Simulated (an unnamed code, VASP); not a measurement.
## One calculation of TePtSe, two programs

```
CELL_PARAMETERS angstrom
3.84680 0.00000 0.00000
-1.92340 3.33143 0.00000
0.00000 0.00000 32.00000
ATOMIC_POSITIONS crystal
Pt 0.00000 0.00000 0.50131
Se 0.33333 0.66667 0.54204
Te 0.66667 0.33333 0.45665
```

The cell was built by a generator and needn't be a form met in nature.

Alike in both runs: functional PBE; dispersion D3(BJ); k mesh 9 × 9 × 1; occupations gaussian, width 0.02 eV; no spin polarisation.

The unnamed code relaxed the structure, and its values are those at the end. VASP's run is a single point on that final structure, the one shown.

```csv
,VASP,unnamed code
version,VASP 6.6.1,unnamed code
potentials or method,"VASP PAW PBE potentials, release 64 (Pt, Se, Te)","scalar-relativistic, plane waves, PAW"
plane-wave cutoff (eV),520,420
valence electrons in the cell,22,50
```

The unnamed code gave:

```
gap on the k mesh at the Fermi level (eV) : 0.97
least direct gap on the mesh (eV)         : 1.30
rms of the force components (eV/Å)        : 0.001
```

Estimate VASP's values.

gap on the k mesh at the Fermi level (eV): 0.96; least direct gap on the mesh (eV): 1.28; rms of the force components (eV/Å): 0.012.

The two sets of potentials don't hold the same shells in valence.

Caveats: spin-orbit coupling is left out, which moves the levels of the heavy elements. PBE gaps usually lie below the measured ones, often by a third to a half.
